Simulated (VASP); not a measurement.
These are LDA (Ceperley-Alder, Perdew-Zunger), VASP's LDA PAW potentials (set 64) (plane waves; VASP) values and carry that method's errors.

Input for VASP

File POSCAR:
```
ZrAl3
1
   -1.9762527938     1.9762527938     8.5294927712
    1.9762527938    -1.9762527938     8.5294927712
    1.9762527938     1.9762527938    -8.5294927712
Zr Al
2 6
Direct
  0.1183975482   0.1183975482   0.0000000000
  0.8816024518   0.8816024518   0.0000000000
  0.5000000000   0.0000000000   0.5000000000
  0.0000000000   0.5000000000   0.5000000000
  0.7500000000   0.2500000000   0.5000000000
  0.2500000000   0.7500000000   0.5000000000
  0.3748955020   0.3748955020   1.0000000000
  0.6251044980   0.6251044980   0.0000000000
```

### INCAR
```
SYSTEM = ZrAl3
LWAVE = .False.
PREC = Accurate
LCHARG = .False.
ALGO = Normal   ! blocked Davidson
ENCUT = 400
EDIFF = 1E-6   ! SCF stop (eV)
SIGMA = 0.1   ! width (eV)
LREAL = .False.
IBRION = 2
ISMEAR = 1   ! Methfessel-Paxton
NSW = 60
ISIF = 3
LMAXMIX = 4
EDIFFG = -0.02
NELM = 100   ! most electronic steps
LASPH = .True.
```

KPOINTS:
```
Automatic mesh
0
Gamma
10 10 10
0 0 0
```

POTCAR, in this order: Zr_sv Al (LDA.64 set). Program: vasp_std.

Output of the run:

File OUTCAR:
```
 ion  position               nearest neighbor table
   1  0.118  0.118  0.000-   8 2.80   8 2.80   8 2.80   8 2.80   4 2.83   3 2.83   4 2.83   3 2.83
                             6 2.99   6 2.99   5 2.99   5 2.99
   2  0.882  0.882  0.000-   7 2.80   7 2.80   7 2.80   7 2.80   4 2.83   4 2.83   3 2.83   3 2.83
                             5 2.99   6 2.99   6 2.99   5 2.99
   3  0.500  0.000  0.500-   4 2.79   4 2.79   4 2.79   4 2.79   1 2.83   2 2.83   2 2.83   1 2.83
                             7 2.91   8 2.91   8 2.91   7 2.91
   4  0.000  0.500  0.500-   3 2.79   3 2.79   3 2.79   3 2.79   1 2.83   2 2.83   2 2.83   1 2.83
                             8 2.91   8 2.91   7 2.91   7 2.91
   5  0.750  0.250  0.500-   6 2.79   6 2.79   6 2.79   6 2.79   7 2.91   8 2.91   8 2.91   7 2.91
                             2 2.99   1 2.99   1 2.99   2 2.99
   6  0.250  0.750  0.500-   5 2.79   5 2.79   5 2.79   5 2.79   7 2.91   8 2.91   8 2.91   7 2.91
                             1 2.99   2 2.99   1 2.99   2 2.99
   7  0.375  0.375  0.000-   2 2.80   2 2.80   2 2.80   2 2.80   6 2.91   5 2.91   6 2.91   5 2.91
                             3 2.91   4 2.91   3 2.91   4 2.91
   8  0.625  0.625  0.000-   1 2.80   1 2.80   1 2.80   1 2.80   6 2.91   5 2.91   6 2.91   5 2.91
                             3 2.91   4 2.91   4 2.91   3 2.91
  LATTYP: Found a body centered tetragonal cell.
 ALAT       =     3.9525055876
 C/A-ratio  =     4.3159927707
 Subroutine PRICEL returns:
 Original cell was already a primitive cell.
 Subroutine GETGRP returns: Found 16 space group operations
The static configuration has the point symmetry D_4h.
The dynamic configuration has the point symmetry D_4h.
...
```

File OSZICAR:
```
       N       E                     dE             d eps       ncg     rms          rms(c)
DAV:   1     0.221092964588E+03    0.22109E+03   -0.16998E+04  5344   0.119E+03
DAV:   2    -0.288443077909E+02   -0.24994E+03   -0.24594E+03  6360   0.306E+02
DAV:   3    -0.481107388161E+02   -0.19266E+02   -0.19025E+02  9612   0.656E+01
DAV:   4    -0.490652699317E+02   -0.95453E+00   -0.95240E+00  7048   0.143E+01
DAV:   5    -0.491005101538E+02   -0.35240E-01   -0.35223E-01  8468   0.235E+00    0.227E+01
DAV:   6    -0.480036329426E+02    0.10969E+01   -0.43568E+00  6562   0.104E+01    0.917E+00
DAV:   7    -0.478744595712E+02    0.12917E+00   -0.42124E-01  8368   0.314E+00    0.264E+00
DAV:   8    -0.478566701974E+02    0.17789E-01   -0.36125E-02  6972   0.914E-01    0.482E-01
DAV:   9    -0.478555301948E+02    0.11400E-02   -0.34438E-03  7200   0.353E-01    0.208E-01
DAV:  10    -0.478553849822E+02    0.14521E-03   -0.52217E-04  7746   0.160E-01    0.704E-02
DAV:  11    -0.478553787131E+02    0.62691E-05   -0.14196E-04  6944   0.562E-02    0.261E-02
DAV:  12    -0.478553729862E+02    0.57270E-05   -0.37073E-05  6870   0.387E-02    0.371E-03
DAV:  13    -0.478553730092E+02   -0.23017E-07   -0.14882E-06  4950   0.767E-03
   1 F= -.47855373E+02 E0= -.47855364E+02  d E =-.478554E+02
       N       E                     dE             d eps       ncg     rms          rms(c)
DAV:   1    -0.478558361613E+02   -0.46318E-03   -0.13003E-01  5530   0.270E+00    0.189E-01
DAV:   2    -0.478557838139E+02    0.52347E-04   -0.50651E-03  6242   0.492E-01    0.773E-02
DAV:   3    -0.478557182867E+02    0.65527E-04   -0.49232E-04  8326   0.131E-01    0.279E-02
DAV:   4    -0.478557184500E+02   -0.16337E-06   -0.82622E-05  6728   0.420E-02    0.908E-03
DAV:   5    -0.478557192381E+02   -0.78804E-06   -0.13533E-05  8856   0.194E-02    0.787E-03
DAV:   6    -0.478557210761E+02   -0.18380E-05   -0.40763E-06  6310   0.112E-02    0.609E-03
DAV:   7    -0.478557212762E+02   -0.20015E-06   -0.13137E-06  3472   0.691E-03
   2 F= -.47855721E+02 E0= -.47855743E+02  d E =-.348267E-03
       N       E                     dE             d eps       ncg     rms          rms(c)
DAV:   1    -0.478557253110E+02   -0.42350E-05   -0.13147E-03  5566   0.271E-01    0.192E-02
DAV:   2    -0.478557247167E+02    0.59431E-06   -0.49999E-05  6200   0.491E-02    0.767E-03
DAV:   3    -0.478557241481E+02    0.56867E-06   -0.51378E-06  7414   0.133E-02
   3 F= -.47855724E+02 E0= -.47855749E+02  d E =-.351139E-03
```

### OUTCAR
```
------------------------ aborting loop because EDIFF is reached ----------------------------------------
  FORCE on cell =-STRESS in cart. coord.  units (eV):
  Direction    XX          YY          ZZ          XY          YZ          ZX
  --------------------------------------------------------------------------------------
  Total       -0.0942691     -0.0942691     -0.0431334      0.0000000      0.0000000      0.0000000
  in kB       -1.1318806     -1.1318806     -0.5178983      0.0000000      0.0000000      0.0000000
  external PRESSURE =      -0.9272198 kB  Pullay stress =       0.0000000 kB
  volume of cell :      133.44
      direct lattice vectors                 reciprocal lattice vectors
    -1.977629856  1.977629856  8.529616392     0.000000000  0.252827898  0.058619283
     1.977629856 -1.977629856  8.529616392     0.252827898  0.000000000  0.058619283
     1.977629856  1.977629856 -8.529616392     0.252827898  0.252827898  0.000000000
  FREE ENERGIE OF THE ION-ELECTRON SYSTEM (eV)
  ---------------------------------------------------
  free  energy   TOTEN  =       -47.8557241481 eV

  energy  without entropy=      -47.8557993605  energy(sigma->0) =      -47.85574922

 reached required accuracy - stopping structural energy minimisation
```
(Selected blocks of OUTCAR.)

CONTCAR:
```
ZrAl3
   1.00000000000000
    -1.9776298562421866    1.9776298562421866    8.5296163922289434
     1.9776298562421866   -1.9776298562421866    8.5296163922289434
     1.9776298562421866    1.9776298562421866   -8.5296163922289434
  Zr              Al
     2     6
Direct
     0.1186220431961725    0.1186220431961725    0.0000000000000000
     0.8813779568038275    0.8813779568038275    0.0000000000000000
     0.5000000000000000    0.0000000000000000    0.5000000000000000
     0.0000000000000000    0.5000000000000000    0.5000000000000000
     0.7500000000000000    0.2500000000000000    0.5000000000000000
     0.2500000000000000    0.7500000000000000    0.5000000000000000
     0.3748718943938510    0.3748718943938510    0.0000000000000000
     0.6251281056061490    0.6251281056061490    0.0000000000000000
```

**OUTCAR**
```
 val. band max:        8.8703139739   @ k =  -0.4000   0.5000   0.4000

 cond. band min:       8.9006709383   @ k =   0.5000   0.2000  -0.0000


 Fermi energy:         8.8940090963

 k-point     1 :       0.0000    0.0000    0.0000
  band No.  band energies     occupation
      1     -39.2374      2.00000
      2     -39.2357      2.00000
      3     -17.5605      2.00000
      4     -17.5205      2.00000
      5     -17.5205      2.00000
      6     -17.5179      2.00000
      7     -17.5179      2.00000
      8     -17.5121      2.00000
      9      -1.2004      2.00000
     10       0.6554      2.00000
     11       1.2952      2.00000
     12       5.3172      2.00000
     13       6.0567      2.00000
     14       6.2489      2.00000
     15       6.5576      2.00000
     16       7.0068      2.00000
     17       7.0068      2.00000
     18       7.3662      2.00000
     19       7.3662      2.00000
     20       9.0358     -0.06217
     21       9.6940     -0.00000
     22       9.8913     -0.00000
     23       9.8913     -0.00000
     24       9.9761     -0.00000
     25      10.1179     -0.00000
     26      10.1194     -0.00000

 k-point     2 :       0.1000    0.0000    0.0000
  band No.  band energies     occupation
      1     -39.2370      2.00000
      2     -39.2353      2.00000
      3     -17.5589      2.00000
      4     -17.5298      2.00000
      5     -17.5268      2.00000
      6     -17.5198      2.00000
      7     -17.5171      2.00000
      8     -17.5115      2.00000
      9      -1.0887      2.00000
     10       0.6746      2.00000
     11       1.4650      2.00000
     12       5.2798      2.00000
     13       5.7247      2.00000
     14       5.8886      2.00000
     15       6.4918      2.00000
     16       7.0318      2.00000
     17       7.0521      2.00000
     18       7.3823      2.00000
     19       7.4056      2.00000
     20       9.0708     -0.03142
     21       9.1586     -0.00118
     22       9.3741     -0.00000
...
```

The compound is ZrAl3 in the sg139 structure. This run relaxes it. Symmetry was kept, so distortions that lower it aren't found. The start is the result of an earlier pass.
